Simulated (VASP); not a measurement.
These are PBEsol GGA, VASP's PBE PAW potentials (set 64) (plane waves; VASP) values and carry that method's errors.

The input files of a VASP run:

File KPOINTS:
```
Automatic mesh
0
Gamma
7 7 4
0 0 0
```

**POSCAR**
```
HfS2
1
    1.7580747497    -3.0450744444    -0.0000000000
    1.7580747497     3.0450744444    -0.0000000000
    0.0000000000    -0.0000000000     5.4478130875
Hf S
1 2
Direct
  0.0000000000   1.0000000000   0.0000000000
  0.3333330000   0.6666670000   0.2683975895
  0.6666670000   0.3333330000   0.7316024105
```

INCAR:
```
# general
SYSTEM  = HfS2
PREC    = Accurate
ENCUT   = 500
LREAL   = F
LASPH   = T

# electronic loop
EDIFF   = 1E-6
NELM    = 100
ALGO    = Normal
LMAXMIX = 6

# smearing
ISMEAR  = 0
SIGMA   = 0.05

# functional
GGA     = PS

# ions
IBRION  = 2
NSW     = 40
ISIF    = 3
EDIFFG  = -0.02
PSTRESS = 50

# output
LWAVE   = F
LCHARG  = F
```

POTCAR, in this order: Hf_pv S (PBE.64 set). Program: vasp_std.

Output

File OUTCAR:
```
 ion  position               nearest neighbor table
   1  0.000  0.000  0.000-   2 2.50   3 2.50   3 2.50   2 2.50   3 2.50   2 2.50
   2  0.333  0.667  0.268-   1 2.50   1 2.50   1 2.50
   3  0.667  0.333  0.732-   1 2.50   1 2.50   1 2.50
  LATTYP: Found a hexagonal cell.
 ALAT       =     3.5161492001
 C/A-ratio  =     1.5493691472
 Subroutine PRICEL returns:
 Original cell was already a primitive cell.
 Subroutine GETGRP returns: Found 12 space group operations
The static configuration has the point symmetry D_3d.
The dynamic configuration has the point symmetry D_3d.
 Subroutine INISYM returns: Found 12 space group operations
 Subroutine IBZKPT returns following result:
 Found     28 irreducible k-points:

 Following reciprocal coordinates:
            Coordinates               Weight
  0.000000  0.000000  0.000000      1.000000
  0.142857  0.000000  0.000000      6.000000
  0.285714 -0.000000  0.000000      6.000000
  0.428571 -0.000000  0.000000      6.000000
  0.142857  0.142857  0.000000      6.000000
  0.285714  0.142857  0.000000     12.000000
  0.428571  0.142857  0.000000      6.000000
  0.285714  0.285714  0.000000      6.000000
  0.000000  0.000000  0.250000      2.000000
  0.142857  0.000000  0.250000      6.000000
  0.000000  0.142857  0.250000      6.000000
  0.285714 -0.000000  0.250000      6.000000
 -0.000000  0.285714  0.250000      6.000000
  0.428571 -0.000000  0.250000      6.000000
 -0.000000  0.428571  0.250000      6.000000
  0.142857  0.142857  0.250000     12.000000
  0.285714  0.142857  0.250000     12.000000
 -0.142857  0.428571  0.250000     12.000000
  0.428571  0.142857  0.250000     12.000000
  0.285714  0.285714  0.250000     12.000000
  0.000000  0.000000  0.500000      1.000000
  0.142857  0.000000  0.500000      6.000000
  0.285714 -0.000000  0.500000      6.000000
  0.428571 -0.000000  0.500000      6.000000
  0.142857  0.142857  0.500000      6.000000
  0.285714  0.142857  0.500000     12.000000
  0.428571  0.142857  0.500000      6.000000
  0.285714  0.285714  0.500000      6.000000
   k-points           NKPTS =     28   k-points in BZ     NKDIM =     28   number of bands    NBANDS=     15
   number of dos      NEDOS =    301   number of ions     NIONS =      3
   total plane-waves  NPLWV =  31360
   dimension x,y,z NGX =    28 NGY =   28 NGZ =   40
   dimension x,y,z NGXF=    56 NGYF=   56 NGZF=   80
   ions per type =               1   2
   PREC   = accura    normal or accurate (medium, high low for compatibility)
   ISTART =      0    job   : 0-new  1-cont  2-samecut
   ICHARG =      2    charge: 1-file 2-atom 10-const
   ISPIN  =      1    spin polarized calculation?
   LNONCOLLINEAR =      F non collinear calculations
   LSORBIT =      F    spin-orbit coupling
   INIWAV =      1    electr: 0-lowe 1-rand  2-diag
   ENCUT  =  500.0 eV  36.75 Ry    6.06 a.u.   6.41  6.41  9.93*2*pi/ulx,y,z
   NELM   =    100;   NELMIN=  2; NELMDL= -5     # of ELM steps
   EDIFF  = 0.1E-05   stopping-criterion for ELM
   LREAL  =      F    real-space projection
   NLSPLINE    = F    spline interpolate recip. space projectors
   LMAXMIX     =    6 max onsite mixed and CHGCAR
   VOSKOWN=      0    Vosko Wilk Nusair interpolation
   EDIFFG = -.2E-01   stopping-criterion for IOM
   NSW    =     40    number of steps for IOM
   NBLOCK =      1;   KBLOCK =     40    inner block; outer block
   IBRION =      2    ionic relax: 0-MD 1-quasi-New 2-CG
   NFREE  =      1    steps in history (QN), initial steepest desc. (CG)
   ISIF   =      3    stress and relaxation
   ISYM   =      2    0-nonsym 1-usesym 2-fastsym
   TEIN   =    0.0    initial temperature
   TEBEG  =    0.0;   TEEND  =   0.0 temperature during run
...
```

File OSZICAR:
```
       N       E                     dE             d eps       ncg     rms          rms(c)
DAV:   1     0.918558790029E+02    0.91856E+02   -0.11082E+04   840   0.129E+03
DAV:   2    -0.200733675728E+02   -0.11193E+03   -0.10976E+03  1071   0.258E+02
DAV:   3    -0.253751516334E+02   -0.53018E+01   -0.52909E+01  1225   0.500E+01
DAV:   4    -0.254280968474E+02   -0.52945E-01   -0.52933E-01  1078   0.604E+00
DAV:   5    -0.254291683770E+02   -0.10715E-02   -0.10715E-02  1233   0.769E-01    0.565E+01
DAV:   6    -0.240833624265E+02    0.13458E+01   -0.43680E+00   994   0.107E+01    0.400E+01
DAV:   7    -0.240221580415E+02    0.61204E-01   -0.16416E+00  1162   0.820E+00    0.334E+00
DAV:   8    -0.239671937331E+02    0.54964E-01   -0.24562E-01  1015   0.336E+00    0.199E+00
DAV:   9    -0.239632451205E+02    0.39486E-02   -0.37581E-02  1170   0.120E+00    0.664E-01
DAV:  10    -0.239633413414E+02   -0.96221E-04   -0.24842E-03  1106   0.320E-01    0.305E-01
DAV:  11    -0.239634129880E+02   -0.71647E-04   -0.64859E-04  1134   0.161E-01    0.409E-01
DAV:  12    -0.239633462259E+02    0.66762E-04   -0.25948E-04  1113   0.971E-02    0.577E-02
DAV:  13    -0.239633467718E+02   -0.54595E-06   -0.13482E-05  1186   0.263E-02    0.600E-03
DAV:  14    -0.239633467430E+02    0.28775E-07   -0.42240E-07   805   0.495E-03
   1 F= -.22143030E+02 E0= -.22143030E+02  d E =-.221430E+02
```

OUTCAR:
```
------------------------ aborting loop because EDIFF is reached ----------------------------------------
  FORCE on cell =-STRESS in cart. coord.  units (eV):
  Direction    XX          YY          ZZ          XY          YZ          ZX
  --------------------------------------------------------------------------------------
  Total        1.8037771      1.8037767      1.8435209      0.0000000     -0.0000000      0.0000000
  in kB       49.5457048     49.5456935     50.6373761      0.0000000     -0.0000000      0.0000000
  external PRESSURE =      -0.0904085 kB  Pullay stress =      50.0000000 kB
  volume of cell :       58.33
      direct lattice vectors                 reciprocal lattice vectors
     1.758074750 -3.045074444  0.000000000     0.284402014 -0.164199598  0.000000000
     1.758074750  3.045074444  0.000000000     0.284402014  0.164199598  0.000000000
     0.000000000  0.000000000  5.447813088     0.000000000  0.000000000  0.183559895
  FREE ENERGIE OF THE ION-ELECTRON SYSTEM (eV)
  ---------------------------------------------------
  free  energy   TOTEN  =       -23.9633467430 eV

  energy  without entropy=      -23.9633467295  energy(sigma->0) =      -23.96334674
  enthalpy is  TOTEN    =       -22.1430304044 eV   P V=        1.8203163387

 reached required accuracy - stopping structural energy minimisation
```
(Selected blocks of OUTCAR.)

Without a dispersion term in the relaxation, distances and binding between the weakly bound layers, chains or molecules are unreliable, and so is what depends on them.

The compound is HfS2 in the 1T layered structure. It was relaxed first under an external pressure of 5 GPa.
